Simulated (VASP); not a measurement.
Computed with PBE GGA, VASP's PBE PAW potentials (set 64) (plane waves; VASP).

VASP input:

### POSCAR
```
PbF2
1
    0.0000000000     3.0431130000     2.9508720000
    3.0474610000     0.0000000000     2.9508720000
    3.0474610000     3.0431130000     0.0000000000
Pb F
1 2
Direct
  0.0000000000   0.0000000000   0.0000000000
  0.2500000000   0.2500000000   0.2500000000
  0.7370490000   0.7629510000   0.7629510000
```

**INCAR**
```
SYSTEM = PbF2
PREC = Accurate
ENCUT = 520
EDIFF = 1E-6
NELM = 100
ALGO = Normal
LREAL = .FALSE.
LASPH = .TRUE.
ISMEAR = 0
SIGMA = 0.05
GGA = PE
LMAXMIX = 4
LWAVE = .FALSE.
LCHARG = .FALSE.
ISIF = 2
NELECT = 28.02
```

KPOINTS:
```
Automatic mesh
0
Gamma
6 6 6
0 0 0
```

POTCAR, in this order: Pb_d F (PBE.64 set). Program: vasp_std.

The cell is charged, with a uniform compensating background. Unless said otherwise, spin-orbit coupling is left out, though it shifts the bands of the heavy elements here.

**Question.** Predict the energy per atom (σ→0), largest force, band gap (on the k-mesh).

**Answer.** 
| Quantity | Result |
|---|---|
| energy per atom (σ→0) | -4.741 eV/atom |
| band gap (on the k-mesh) | none (metal, semimetal or under 0.01 eV) |
| largest force | 0.154 eV/Å |

### OSZICAR
```
...
DAV:   8    -0.142247573854E+02    0.67876E-02   -0.10988E-01  2456   0.397E+00    0.493E-01
DAV:   9    -0.142224701947E+02    0.22872E-02   -0.21596E-02  2694   0.109E+00    0.105E-01
DAV:  10    -0.142236949431E+02   -0.12247E-02   -0.19105E-03  2454   0.511E-01    0.324E-02
DAV:  11    -0.142236713167E+02    0.23626E-04   -0.14022E-04  2598   0.133E-01    0.159E-02
DAV:  12    -0.142236812438E+02   -0.99271E-05   -0.79016E-05  2832   0.966E-02    0.119E-02
DAV:  13    -0.142236794337E+02    0.18100E-05   -0.24074E-05  2630   0.527E-02    0.287E-03
DAV:  14    -0.142236794163E+02    0.17446E-07   -0.12928E-06  1956   0.869E-03
   1 F= -.14223679E+02 E0= -.14223548E+02  d E =-.261834E-03
```

The compound is PbF2 in the fluorite structure, the β form. It is an insulator: no gap is reported here only because the 0.02 electrons added to the neutral cell's 28 sit at the bottom of the conduction band and put the Fermi level there. The gap between the valence and conduction bands is still open. The cell was not relaxed at this level and is slightly strained from cubic, and atoms are displaced from their ideal sites. The k-mesh is coarse (spacing up to 0.30 per Å, 2π included), so the numbers may not be converged in it. The run is one of a series of settings (NELECT = 28.02 against the base run), some of them coarse on purpose.
